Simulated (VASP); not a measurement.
# Cu₂, polarisability of a molecule: which settings are enough?

Cu₂, molecule in box, 2 atoms in the cell. PBE; PAW potentials Cu (PBE set). VASP 6.6.1.

Wanted: along the three axes within 2 %.

Starting geometry: molecule relaxed first with the same functional.

POSCAR of the starting run:
```
Cu
1.0
   12.2200000000      0.0000000000      0.0000000000
    0.0000000000     12.2200000000      0.0000000000
    0.0000000000      0.0000000000     12.2200000000
Cu
2
Direct
    0.4999999993      0.5000000019      0.4092582524
    0.5000000007      0.4999999981      0.5907417476
```

The series start from field step (eV/A): 0.05; vacuum between images (Å): 10; SCF threshold EDIFF (eV): 1e-7; Cutoff ENCUT (eV): 380; PREC: Accurate; LREAL: .FALSE.. Each series keeps the choices made before it, and each single choice may use up half of a tolerance. Times cover all steps of a run.

## Field step (eV/A)

| Field step (eV/A) | Along the three axes, largest deviation against the largest value | Time (s) |
|---|---|---|
| 0.3 | 0.45 % | 129 |
| 0.1 | 0.049 % | 123 |
| 0.05 | 0.011 % | 126 |
| 0.02 (reference) | 0 % | 120 |

Chosen: 0.3, the loosest value from which every tighter one stays within half of the tolerance.

## Vacuum between images (Å)

| Vacuum between images (Å) | Along the three axes, largest deviation against the largest value | Time (s) |
|---|---|---|
| 5 | 31 % | 22 |
| 7 | 13 % | 49 |
| 10 | 3.5 % | 129 |
| 13 (reference) | 0 % | 262 |

Chosen: 13; the next looser run is off by more than half of the tolerance, so convergence isn't shown beyond this value.

## SCF threshold EDIFF (eV)

| SCF threshold EDIFF (eV) | Along the three axes, largest deviation against the largest value | Time (s) |
|---|---|---|
| 0.0001 | 0.77 % | 186 |
| 1e-5 | 0.13 % | 220 |
| 1e-6 | 0.04 % | 244 |
| 1e-7 | 0.0041 % | 262 |
| 1e-8 (reference) | 0 % | 332 |

Chosen: 0.0001.

## Cutoff ENCUT (eV)

| Cutoff ENCUT (eV) | Along the three axes, largest deviation against the largest value | Time (s) |
|---|---|---|
| 240 | 0.57 % | 98 |
| 300 | 0.41 % | 157 |
| 340 | 0.24 % | 184 |
| 380 | 0.43 % | 186 |
| 440 (reference) | 0 % | 258 |

Chosen: 240.

## PREC

| PREC | Along the three axes, largest deviation against the largest value | Time (s) |
|---|---|---|
| Accurate | 0 % | 98 |
| Normal | 0.71 % | 44 |

Chosen: Normal, the fastest of those that stay within half of the tolerance.

## LREAL

| LREAL | Along the three axes, largest deviation against the largest value | Time (s) |
|---|---|---|
| .FALSE. | 0 % | 44 |
| Auto | 0.073 % | 44 |

Chosen: .FALSE.; no other choice that stays within half of the tolerance saves 30 % of the time.

## All choices together

| Input | Along the three axes, largest deviation against the largest value | Time (s) |
|---|---|---|
| program defaults, no LDIPOL (naive) | 100 % | 32 |
| chosen settings | 1.2 % | 44 |
| reference settings throughout | 0 % | 415 |

The chosen settings stay within the tolerance of the reference run, but the reference itself isn't shown to be converged in: vacuum between images (Å).

Values of the reference run: Along the three axes: 8.921, 8.921, 14.55 Å³.

## The input

INCAR.step1:
```
SYSTEM = Cu
  PREC = Normal
  ENCUT = 240
  EDIFF = 1E-4
  ISMEAR = 0
  SIGMA = 0.01
  LREAL = .False.
  LASPH = .True.
  ALGO = Normal
  NELM = 120
  LWAVE = .False.
  LCHARG = .False.
  GGA = PE
  ISYM = 0
  LDIPOL = .True.
  IDIPOL = 1
  DIPOL = 0.5 0.5 0.5
  EFIELD = -0.3
```

INCAR.step2, as INCAR.step1 but for:
```
- EFIELD = -0.3
+ EFIELD = 0.3
```

INCAR.step3, as INCAR.step2 but for:
```
- IDIPOL = 1
- EFIELD = 0.3
+ IDIPOL = 2
+ EFIELD = -0.3
```

INCAR.step4, as INCAR.step3 but for:
```
- EFIELD = -0.3
+ EFIELD = 0.3
```

INCAR.step5, as INCAR.step4 but for:
```
- IDIPOL = 2
- EFIELD = 0.3
+ IDIPOL = 3
+ EFIELD = -0.3
```

INCAR.step6, as INCAR.step5 but for:
```
- EFIELD = -0.3
+ EFIELD = 0.3
```

KPOINTS:
```
Automatic mesh
0
Gamma
  1 1 1
  0 0 0
```

POSCAR:
```
Cu
1.0
   15.2200000000      0.0000000000      0.0000000000
    0.0000000000     15.2200000000      0.0000000000
    0.0000000000      0.0000000000     15.2200000000
Cu
2
Direct
    0.4999999994      0.5000000015      0.4271442736
    0.5000000006      0.4999999985      0.5728557264
```

Commands (each step's output is kept before the next begins):
```
cat potpaw_PBE.64/Cu/POTCAR > POTCAR
cp INCAR.step1 INCAR
mpirun -np 4 vasp_gam > vasp.out
rm WAVECAR CHG
cp INCAR.step2 INCAR
mpirun -np 4 vasp_gam > vasp.out
rm WAVECAR CHG
cp INCAR.step3 INCAR
mpirun -np 4 vasp_gam > vasp.out
rm WAVECAR CHG
cp INCAR.step4 INCAR
mpirun -np 4 vasp_gam > vasp.out
rm WAVECAR CHG
cp INCAR.step5 INCAR
mpirun -np 4 vasp_gam > vasp.out
rm WAVECAR CHG
cp INCAR.step6 INCAR
mpirun -np 4 vasp_gam > vasp.out
```

The chosen input took VASP 6.6.1 44 s on 4 cores (Intel Xeon Platinum 8375C @ 2.90GHz (Ice Lake)), a shared host.
